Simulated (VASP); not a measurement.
These are PBE GGA, VASP's PBE PAW potentials (set 64) (plane waves; VASP 6.6.1) values and carry that method's errors.

Input for VASP

**POSCAR**
```
MnB
1
    5.0487840000     0.0000000000     0.0000000000
   -2.5243910000     4.3723750000     0.0000000000
    0.0000000000     0.0000000000     4.0739350000
Mn B
3 3
Direct
  0.5000000000   0.0000000000   0.0000000000
  0.5000000000   0.5000000000   0.0000000000
  0.0000000000   0.5000000000   0.0000000000
  0.0000000000   0.0000000000   0.0000000000
  0.3333330000   0.6666670000   0.5000000000
  0.6666670000   0.3333330000   0.5000000000
```

KPOINTS:
```
Automatic mesh
0
Gamma
3 3 4
0 0 0
```

INCAR:
```
SYSTEM = MnB
PREC = Accurate
ENCUT = 400
EDIFF = 1E-6
NELM = 100
ALGO = Normal
LREAL = .FALSE.
LASPH = .TRUE.
ISMEAR = -1
SIGMA = 0.1
GGA = PE
LMAXMIX = 4
LWAVE = .FALSE.
LCHARG = .FALSE.
ISIF = 3
ISPIN = 2
MAGMOM = 4.0 4.0 4.0 0.0 0.0 0.0
LORBIT = 11
IBRION = 2
NSW = 50
EDIFFG = -0.01
```

POTCAR, in this order: Mn_pv B (PBE.64 set). Program: vasp_std.

At this cut-off the stress carries a Pulay error, which pulls relaxed volumes low. Energy and stress use the plane-wave basis of the starting cell. The moments were started parallel, and other spin orders were not tried in this run.

**Question.** Predict the energy per atom (σ→0), cell moment, volume per atom, band gap (on the k-mesh).

**Answer.** 
```yaml
energy per atom (σ→0): -7.555 eV/atom
cell_moment: 0.00 μB
band gap (on the k-mesh): none (metal, semimetal or under 0.01 eV)
volume_per_atom: 9.99 Å^3/atom
```

OSZICAR:
```
...
DAV:   1    -0.454136331572E+02   -0.83098E-02   -0.82771E-02  1256   0.308E+00    0.863E-01
DAV:   2    -0.454187138540E+02   -0.50807E-02   -0.10706E-01  1356   0.326E+00    0.990E-01
DAV:   3    -0.454056391833E+02    0.13075E-01   -0.33110E-02  1364   0.185E+00    0.969E-02
DAV:   4    -0.454056300393E+02    0.91440E-05   -0.18425E-03  1340   0.202E-01    0.630E-02
DAV:   5    -0.454055868162E+02    0.43223E-04   -0.13113E-04  1508   0.113E-01    0.172E-02
DAV:   6    -0.454055880842E+02   -0.12680E-05   -0.17251E-05  1326   0.377E-02    0.806E-03
DAV:   7    -0.454055881276E+02   -0.43337E-07   -0.18587E-06  1108   0.130E-02
   7 F= -.45405588E+02 E0= -.45331257E+02  d E =-.521494E-03  mag=    -0.0000
```

The structure was generated: MnB was put into an ordered model structure, which need not be its known phase. This run relaxes it. Symmetry was kept, so distortions that lower it aren't found. The k-mesh is coarse (spacing up to 0.53 per Å, 2π included), so the numbers may not be converged in it. The run is one of a series of settings (EDIFFG = -0.01, IBRION = 2, ISIF = 3, NSW = 50 against the base run), some of them coarse on purpose.
